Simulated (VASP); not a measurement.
Runs of VASP 6.6.1 on Na2Sb. It takes space group P4/mmm (No. 123, tetragonal). The conventional cell has a = 3.286 Å, b = 3.286 Å, c = 4.642 Å, α = 90.00°, β = 90.00°, γ = 90.00°. Around Na (site symmetry mmm) lie 4 Na at 2.32 Å. Around Sb (site symmetry 4/mmm) lie 8 Na at 2.84 Å. The cell was built by a generator and needn't be a form met in nature.

```csv
task,level,potentials or basis,cell,k mesh,cutoff (eV),smearing,grid for exact exchange (PRECFOCK),exchange at q = 0,other keys,mesh quality,gap on the mesh (eV),pressure (GPa),relaxed volume (Å³/atom)
atomic charges,r2SCAN0+D4,"VASP PAW PBE potentials, release 64 (Na, Sb)",as given,4 × 4 × 3,500,gaussian 0.01 eV,Normal,default,LMAXMIX = 6; NBANDS = 4,coarse,-,30.6,-
relaxation of cell and atoms,RPBE,"VASP PAW PBE potentials, release 64 (Na_pv, Sb)",relaxed,8 × 8 × 6,600,methfessel-paxton 0.2 eV,-,-,-,not flagged,none,0.0,(a)
single point,PBE,"VASP PAW PBE potentials, release 64 (Na_pv, Sb)",as given,8 × 8 × 6,520,fermi-dirac 0.05 eV,-,-,-,not flagged,none,35.8,-
relaxation of cell and atoms,PBE,"VASP PAW PBE potentials, release 64 (Na_pv, Sb)",relaxed,8 × 8 × 6,600,methfessel-paxton 0.2 eV,-,-,-,not flagged,none,0.0,31.62
```

Alike in all rows: no spin polarisation.

Problem. Estimate the missing entries.

Solution. (a) 32.66.

Caveats: some runs use coarse meshes; the pressure on the cell as given is tens of GPa (some runs); the PAW data sets were made with another functional, which shifts forces and pressure a little (some runs); the volume moved by over 15 % at a fixed basis, so the end points are rough (some runs); the bands computed are all filled at some k points, so no gap is given (some runs).

A k mesh can miss the band edges, and the runs leave out spin-orbit coupling on Sb.

A gap of «none» marks a metal or a gap under the smearing width.

The runs don't all hold the same shells in valence.

Cost: 4 timed runs behind this (inputs of 3 atoms) took 18 s to 6.4 min of wall time each, on one MPI rank of Intel Xeon Platinum 8488C (Sapphire Rapids). For example: PBE single point, 18 s; PBE cell relaxation, 5.7 min; RPBE cell relaxation, 6.4 min. Launch command: `mpirun -np 1 vasp_std > vasp.out`. The times give a sense of scale, and aren't a controlled comparison. The hosts were shared with other jobs.
